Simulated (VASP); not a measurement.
A convergence study with VASP on TbN (space group I4mm): a few settings are varied, all else stays as given below, so the limit is that of these other settings. The cell's lengths are 1 % over those of the tabulated start and one atom is moved, so it is off equilibrium.

```yaml
crystal:
  lattice:
    - [0.00000, 2.48730, 2.48730]
    - [2.48730, 0.00000, 2.48730]
    - [2.48730, 2.48730, 0.00000]
  atoms:
    - { symbol: Tb, position: [0.50000, 0.50000, 0.50000] }
    - { symbol: N, position: [0.98782, 0.01218, 0.01218] }
```

The numbers are results of PBEsol GGA, VASP's PBE PAW potentials (set 64) (plane waves; VASP), not measurements. The last row used: 700 eV cut-off, 8×8×8 Γ-centred mesh, Gaussian smearing of 0.050 eV, potentials Tb_3 N.

The 4f electrons are frozen in the core of the lanthanide potential, so 4f levels, which can set the real gap, and their magnetism are missing.

```tsv
setting	E (eV/atom)	pressure (GPa)	electronic steps
ALGO = Normal, EDIFF = 1E-2	-8.5791	-7.68	9
ALGO = Normal, EDIFF = 1E-3	-8.5792	-8.45	10
ALGO = Normal, EDIFF = 1E-4	-8.5792	-8.19	11
ALGO = Normal, EDIFF = 1E-5	-8.5792	-8.15	12
ALGO = Normal, EDIFF = 1E-6	-8.5792	-8.15	12
ALGO = Normal, EDIFF = 1E-8	-8.5792	-8.15	14
ALGO = Normal, EDIFF = 1E-9	-8.5792	-8.14	16
ALGO = Fast, EDIFF = 1E-2	-8.5793	-7.81	9
ALGO = Fast, EDIFF = 1E-3	-8.5791	-7.58	10
ALGO = Fast, EDIFF = 1E-4	-8.5792	-8.22	12
ALGO = Fast, EDIFF = 1E-5	-8.5792	-8.19	13
ALGO = Fast, EDIFF = 1E-6	-8.5792	-8.14	14
ALGO = Fast, EDIFF = 1E-7	-8.5792	-8.14	16
ALGO = Fast, EDIFF = 1E-8	-8.5792	-8.14	18
ALGO = Fast, EDIFF = 1E-9	-8.5792	-8.14	19
ALGO = All, EDIFF = 1E-2	-8.5787	-8.10	10
ALGO = All, EDIFF = 1E-3	-8.5791	-8.08	11
ALGO = All, EDIFF = 1E-4	-8.5792	-8.15	13
ALGO = All, EDIFF = 1E-5	-8.5792	-8.15	14
ALGO = All, EDIFF = 1E-6	-8.5792	-8.15	16
ALGO = All, EDIFF = 1E-7	-8.5792	-8.14	17
ALGO = All, EDIFF = 1E-8	-8.5792	-8.14	19
ALGO = All, EDIFF = 1E-9	-8.5792	-8.14	20
```

Left out are rungs that failed or repeat a setting and relaxations that didn't move; long series are thinned to 24 rows.

The structure comes from a computed database's TbN entry (space group no. 225); how it stands against other phases isn't given here. The cell was not relaxed at this level, it is distorted from the ideal structure.
